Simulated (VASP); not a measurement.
Output of a VASP run:

OSZICAR:
```
       N       E                     dE             d eps       ncg     rms          rms(c)
DAV:   1     0.298778630702E+03    0.29878E+03   -0.18515E+04  4608   0.136E+03
DAV:   2    -0.115649224729E+02   -0.31034E+03   -0.30021E+03  4110   0.380E+02
DAV:   3    -0.278083954749E+02   -0.16243E+02   -0.15709E+02  4963   0.937E+01
DAV:   4    -0.281742095024E+02   -0.36581E+00   -0.36459E+00  4360   0.135E+01
DAV:   5    -0.281814179711E+02   -0.72085E-02   -0.72053E-02  4711   0.228E+00    0.149E+01
DAV:   6    -0.296515954689E+02   -0.14702E+01   -0.35529E+01  4308   0.578E+01    0.199E+01
DAV:   7    -0.262750265638E+02    0.33766E+01   -0.14114E+01  4181   0.405E+01    0.607E+00
DAV:   8    -0.263758998700E+02   -0.10087E+00   -0.76981E-01  4192   0.478E+00    0.294E+00
DAV:   9    -0.263669755116E+02    0.89244E-02   -0.19675E-01  4326   0.363E+00    0.129E+00
DAV:  10    -0.263704705126E+02   -0.34950E-02   -0.16417E-02  4267   0.901E-01    0.766E-01
DAV:  11    -0.263716345713E+02   -0.11641E-02   -0.19906E-03  4708   0.375E-01    0.394E-01
DAV:  12    -0.263718293898E+02   -0.19482E-03   -0.11267E-03  4544   0.293E-01    0.168E-01
DAV:  13    -0.263718110191E+02    0.18371E-04   -0.16198E-04  4336   0.946E-02    0.114E-01
DAV:  14    -0.263718397544E+02   -0.28735E-04   -0.13825E-04  4473   0.996E-02    0.344E-02
DAV:  15    -0.263718408465E+02   -0.10921E-05   -0.79302E-06  4075   0.244E-02    0.105E-02
DAV:  16    -0.263718402802E+02    0.56632E-06   -0.70176E-07  4518   0.589E-03    0.162E-03
DAV:  17    -0.263718401299E+02    0.15026E-06   -0.77543E-08  2202   0.204E-03    0.199E-03
DAV:  18    -0.263718402079E+02   -0.78001E-07   -0.20818E-08  2037   0.113E-03
   1 F= -.26371840E+02 E0= -.26372221E+02  d E =0.114115E-02  mag=     6.2496
```

**OUTCAR**
```
------------------------ aborting loop because EDIFF is reached ----------------------------------------
  FORCE on cell =-STRESS in cart. coord.  units (eV):
  Direction    XX          YY          ZZ          XY          YZ          ZX
  --------------------------------------------------------------------------------------
  Total        0.0720795      0.0720795     -0.0635250      0.0000000      0.0000000      0.0000000
  in kB        1.4318827      1.4318827     -1.2619442      0.0000000      0.0000000      0.0000000
  external PRESSURE =       0.5339404 kB  Pullay stress =       0.0000000 kB
  volume of cell :       80.65
      direct lattice vectors                 reciprocal lattice vectors
     2.039707043 -3.532876311  0.000000000     0.245133242 -0.141527740  0.000000000
     2.039707043  3.532876311  0.000000000     0.245133242  0.141527740  0.000000000
     0.000000000  0.000000000  5.596143307     0.000000000  0.000000000  0.178694495
 POSITION                                       TOTAL-FORCE (eV/Angst)
 -----------------------------------------------------------------------------------
      0.00000      0.00000      2.79807         0.000000      0.000000     -0.000000
      0.00000      0.00000      0.00000         0.000000      0.000000     -0.000000
      2.03971      1.17763      1.39904        -0.000000     -0.000000      0.000000
      2.03971     -1.17763      4.19711         0.000000      0.000000     -0.000000
 -----------------------------------------------------------------------------------
    total drift:                                0.000000      0.000000      0.000000
  FREE ENERGIE OF THE ION-ELECTRON SYSTEM (eV)
  ---------------------------------------------------
  free  energy   TOTEN  =       -26.3718402079 eV

  energy  without entropy=      -26.3729813615  energy(sigma->0) =      -26.37222059

 total charge

# of ion       s       p       d       tot
------------------------------------------
    1        0.285   6.233   5.081  11.599
    2        0.285   6.233   5.081  11.599
    3        1.133   1.288   0.050   2.471
    4        1.133   1.288   0.050   2.471
--------------------------------------------------
tot          2.836  15.042  10.263  28.141

 magnetization (x)

# of ion       s       p       d       tot
------------------------------------------
    1        0.033   0.026   3.118   3.178
    2        0.033   0.026   3.118   3.178
    3        0.005  -0.136   0.006  -0.125
    4        0.005  -0.136   0.006  -0.125
--------------------------------------------------
tot          0.077  -0.219   6.248   6.106
```
(Selected blocks of OUTCAR.)

POSCAR:
```
MnSb
1
    2.0397070431    -3.5328763107    -0.0000000000
    2.0397070431     3.5328763107     0.0000000000
   -0.0000000000     0.0000000000     5.5961433072
Mn Sb
2 2
Direct
  0.0000000000   0.0000000000   0.5000000000
  0.0000000000   0.0000000000   0.0000000000
  0.3333330000   0.6666670000   0.2500000000
  0.6666670000   0.3333330000   0.7500000000
```

Question: Reconstruct the remaining input files.

Answer: This is not unique; one that fits is the input of the run itself, PBE GGA, plane waves, VASP's PBE PAW potentials (set 64).

KPOINTS:
```
Automatic mesh
0
Gamma
8 8 6
0 0 0
```

**INCAR**
```
NELM = 100   ! most electronic steps
ISIF = 2   ! forces and stress, cell fixed
ISMEAR = 1   ! Methfessel-Paxton
LORBIT = 10
LMAXMIX = 4   ! l cut-off of mixed one-centre charges
LREAL = .False.   ! projection in real space or not
SYSTEM = MnSb
EDIFF = 1E-7   ! SCF stop (eV)
MAGMOM = 2*3.2 2*-0.1
PREC = Accurate
ISPIN = 2   ! spin-polarised
LASPH = .True.
LWAVE = .False.
ALGO = Normal
GGA = PE
ENCUT = 480   ! plane-wave cut-off (eV)
LCHARG = .False.
SIGMA = 0.1   ! width (eV)
```

POTCAR, in this order: Mn_pv Sb (PBE.64 set). Program: vasp_std.

The compound is MnSb in the NiAs type structure. It was relaxed first, which changed the volume by -6 %.
